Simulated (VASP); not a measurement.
Given:

```xyz
96
Lattice="10.1254 0.0000 0.0000 0.0000 10.1254 0.0000 0.0000 0.0000 10.1254" Properties=species:S:1:pos:R:3 pbc="T T T"
Hf     5.0762    10.1176    10.1127
Hf     7.5711     2.5220    10.1092
Hf     7.5845     0.0132     2.5244
Hf     0.0105    10.1209    10.1218
Hf     2.5106     2.5520    10.1246
Hf     5.0698     5.0630     0.0235
Hf     7.5688     7.6110    10.1074
Hf     2.5117     0.0074     2.5669
Hf     4.9998     2.4993     2.5118
Hf     7.6755     5.0678     2.4508
Hf     5.0692     0.0027     5.0582
Hf     7.6237     2.4872     5.1152
Hf     7.5613    10.1243     7.6092
Hf     0.0140     5.0605    10.1116
Hf     2.5187     7.5798    10.1227
Hf     0.0052     2.5299     2.5517
Hf     2.5421     5.0604     2.5664
Hf     5.0048     7.6202     2.5139
Hf     0.0102    10.1226     5.0546
Hf     2.5630     2.5713     5.1061
Hf     7.6180     7.6287     5.0969
Hf     2.5237     0.0069     7.5913
Hf     5.0039     2.5571     7.5730
Hf     7.5664     5.0550     7.5942
Hf     0.0114     7.6117     2.5463
Hf    10.1085     5.0640     5.0604
Hf     2.5544     7.5639     5.1029
Hf     0.0017     2.5449     7.6078
Hf     2.5842     5.0650     7.5409
Hf     5.0117     7.5710     7.5747
Hf    10.1186     7.5778     7.6030
O      6.3086     1.2433     1.2275
O      8.7788     3.7692     3.7441
O      8.9042     3.8056     1.2135
O      1.3228     6.3381     3.7698
O      8.8917     1.2427     3.8219
O      1.2885     3.7986     6.3565
O      1.2538     1.2735     1.2455
O      3.7669     3.7552     3.7487
O      3.8361     3.8195     1.2083
O      6.3624     6.3278     3.7612
O      6.3110     6.3280     1.2201
O      8.8352     8.8539     3.7799
O      8.8697     8.8568     1.2449
O      1.2904     1.2823     3.7762
O      3.8160     1.2139     3.8291
O      6.3604     3.7715     6.3530
O      6.2646     3.8573     3.8720
O      8.7832     6.3432     6.3652
O      8.8957     6.3273     3.8219
O      1.3064     8.8386     6.3602
O      6.3075     1.2217     6.3057
O      8.8245     3.7953     8.8152
O      8.9027     3.8150     6.2853
O      1.2984     6.3371     8.8166
O      8.8717     1.2726     8.8738
O      1.3078     3.7958     1.3086
O      1.2385     6.3337     1.2326
O      3.7645     8.8142     3.7554
O      3.8089     8.8685     1.2313
O      6.3546     1.3398     3.7665
O      1.1984     3.8080     3.8421
O      3.6601     6.4518     6.4743
O      3.8925     6.2553     3.8999
O      6.3553     8.8087     6.3738
O      6.3054     8.8724     3.8275
O      8.8339     1.2867     6.3481
O      1.2437     1.2626     6.3200
O      3.7710     3.7922     8.8304
O      3.7991     3.8063     6.3213
O      6.3501     6.3463     8.7928
O      6.2291     6.2468     6.2198
O      8.8415     8.8586     8.8270
O      8.8823     8.8716     6.3036
O      1.2786     1.2688     8.8406
O      3.8005     1.2595     8.8849
O      6.3721     3.7714     1.3590
O      6.2890     3.8097     8.9282
O      8.8441     6.3270     1.2899
O      8.8846     6.3292     8.8949
O      1.2832     8.8627     1.2922
O      1.2375     8.8705     3.8158
O      3.7860     1.3000     6.3414
O      1.1645     6.3084     6.2769
O      3.7747     8.8365     8.8059
O      3.8454     8.9192     6.2680
O      6.3417     1.2807     8.8328
O      1.2323     3.7864     8.8966
O      3.7672     6.3413     1.3426
O      3.8427     6.3024     8.9644
O      6.3349     8.8547     1.2992
O      6.3169     8.8743     8.8975
O      8.8365     1.2763     1.2911
O      1.2479     8.8601     8.8854
O      3.7792     1.2912     1.3007
Ti     5.3539     5.0851     4.8326
```
Cell charge +1.

These are PBE GGA, VASP's PBE PAW potentials (set 64) (plane waves; VASP) values and carry that method's errors. Numerical set-up: PREC = Normal, LREAL = Auto, ISYM = 0, NELECT = 511.0, EDIFF = 1E-5, 400 eV cut-off, 1×1×1 Γ-centred mesh, Gaussian smearing of 0.050 eV, potentials Hf O Ti. Starting moments (MAGMOM): 96*0.0104. The cell's moment is fixed (NUPDOWN = 1).

The cell is charged, with a uniform compensating background. The supercell is sampled at Γ alone, which is coarse: total energies, pressure and levels can be off, energies of defects by several tenths of an eV.

Question: The ions are relaxed. Predict the relaxed structure.

Answer: 
```xyz
96
Lattice="10.1254 0.0000 0.0000 0.0000 10.1254 0.0000 0.0000 0.0000 10.1254" Properties=species:S:1:pos:R:3 pbc="T T T"
Hf     5.0581     0.0024    10.1237
Hf     7.6083     2.5180    10.1142
Hf     7.6051     0.0306     2.5377
Hf    10.1182     0.0101    10.1195
Hf     2.5151     2.5016    10.1082
Hf     5.0945     5.0320     0.0332
Hf     7.6261     7.6130    10.1012
Hf     2.5418    10.1023     2.5546
Hf     5.0376     2.5252     2.5002
Hf     7.5997     5.0975     2.5018
Hf     5.0635     0.0007     5.0623
Hf     7.5829     2.5433     5.0504
Hf     7.5997    10.1241     7.5658
Hf     0.0012     5.0636    10.1251
Hf     2.4704     7.6547    10.1199
Hf    10.0997     2.5240     2.5371
Hf     2.4765     4.9880     2.5406
Hf     5.1456     7.6510     2.5229
Hf    10.1244     0.0006     5.0622
Hf     2.5418     2.5361     5.0300
Hf     7.5836     7.5847     5.0331
Hf     2.5417     0.0341     7.5676
Hf     5.0988     2.5348     7.5945
Hf     7.6003     5.0374     7.6014
Hf     0.0226     7.5927     2.5450
Hf    10.1156     5.0673     5.0543
Hf     2.5084     7.6146     5.1105
Hf     0.0046     2.5265     7.5650
Hf     2.4958     5.0266     7.6226
Hf     5.0935     7.6367     7.6367
Hf    10.1017     7.5833     7.5719
O      6.2920     1.2779     1.0403
O      8.7276     3.7257     3.5684
O      8.8589     3.8256     1.0420
O      1.3837     6.3946     3.5904
O      8.8931     1.2328     3.9939
O      1.3673     3.7237     6.5177
O      1.2430     1.2314     1.0531
O      3.6429     3.6267     3.5308
O      3.7997     3.7796     1.0134
O      6.4485     6.4397     3.5553
O      6.3420     6.3392     1.0204
O      8.7879     8.7952     3.5689
O      8.9115     8.8721     1.0495
O      1.3263     1.3248     3.5711
O      3.8125     1.1627     3.9899
O      6.4256     3.7166     6.5345
O      6.2100     3.8761     4.0353
O      8.7103     6.4037     6.5242
O      8.9303     6.3069     3.9837
O      1.3214     8.8075     6.5469
O      6.2929     1.2187     6.1157
O      8.8494     3.7653     8.6378
O      8.9209     3.8213     6.1149
O      1.2981     6.3820     8.6451
O      8.8897     1.2495     9.0463
O      1.2641     3.7408     1.4546
O      1.2955     6.2810     1.0538
O      3.7154     8.7041     3.5868
O      3.8593     8.8239     1.0537
O      6.3964     1.3756     3.5716
O      1.1688     3.8168     3.9849
O      3.6121     6.5149     6.7324
O      3.8815     6.1857     4.3106
O      6.3960     8.7723     6.5198
O      6.2924     8.9319     3.9799
O      8.7948     1.3280     6.5224
O      1.2287     1.2320     6.1068
O      3.8018     3.7981     8.6071
O      3.8816     3.9446     6.0537
O      6.3588     6.3453     8.6123
O      6.1749     6.2595     6.0700
O      8.8047     8.8250     8.6316
O      8.8922     8.8897     6.1025
O      1.3093     1.3191     8.6358
O      3.8351     1.2662     9.0521
O      6.3313     3.8000     1.4980
O      6.3296     3.8062     9.0738
O      8.8659     6.3596     1.4604
O      8.8885     6.3079     9.0518
O      1.3236     8.8110     1.4752
O      1.2208     8.8907     4.0059
O      3.7211     1.4181     6.5275
O      1.1538     6.3113     6.1269
O      3.7448     8.8563     8.6482
O      3.8115     8.9649     6.1260
O      6.3745     1.2874     8.6354
O      1.2686     3.8347     9.0554
O      3.8545     6.2665     1.7245
O      3.8219     6.3451     9.2446
O      6.3972     8.8675     1.4501
O      6.2898     8.8656     9.0568
O      8.8172     1.3032     1.4560
O      1.2217     8.8955     9.0527
O      3.7611     1.2531     1.4624
Ti     5.1475     4.9947     5.1097
```
Cell charge +1. The cell ends with 1.00 μB, on the first 30 sites 0.00 0.00 0.00 0.00 0.00 0.00 0.00 0.00 0.00 0.00 0.00 0.00 0.00 0.00 0.00 0.00 0.00 0.00 0.00 0.00 0.00 0.00 0.00 0.00 0.00 0.00 -0.01 0.00 -0.01 -0.01 μB.

Question: How much energy does the relaxation gain?

Answer: The energy (σ→0) changes by -32.7 meV/atom, in 103 ionic steps.

The cell is a supercell with a defect, built from HfO2 (fluorite, the high-temperature cubic form, which is unstable at 0 K; the monoclinic form is the stable one): Ti_Hf, charge +1. In the relaxation the host itself leaves the cubic form: columns of oxygen shift alternately up and down along z, as in tetragonal HfO2. The energy gained thus includes the host's own distortion, and isn't the relaxation energy of the defect alone.
